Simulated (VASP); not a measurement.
A convergence study with VASP on C (diamond): one setting is varied, all else stays as given below, so the limit is that of these other settings.

```
C
1.0
    0.00000     1.78350     1.78350
    1.78350     0.00000     1.78350
    1.78350     1.78350     0.00000
C
2
Direct
  0.00000   0.00000   0.00000
  0.25000   0.25000   0.25000
```

The numbers are results of PBEsol GGA, VASP's PBE PAW potentials (set 64) (plane waves; VASP), not measurements. The tightest run used: 700 eV cut-off, 22×22×22 Γ-centred mesh, tetrahedra with Blöchl corrections, potentials C.

Gaps are read on the run's mesh, which can miss a band edge.

| setting | E (eV/atom) | pressure (GPa) | gap on the mesh (eV) | irreducible k-points |
|---|---|---|---|---|
| 3×3×3 mesh | -9.3331 | 0.41 | 3.987 | 4 |
| 4×4×4 mesh | -9.5610 | -3.62 | 4.333 | 8 |
| 5×5×5 mesh | -9.6118 | -4.45 | 4.032 | 10 |

Question: These are the cheaper rows. Estimate the results at 22×22×22 mesh, and how far the last row shown lies from them.

Answer: 
| quantity | tightest run | last row shown is off by |
|---|---|---|
| E (eV/atom) | -9.6294 | 0.0177 |
| pressure (GPa) | -4.73 | 0.28 |
| gap on the mesh (eV) | 4.005 | 0.027 |

The compound is C in the diamond structure. The cell was not relaxed at this level.
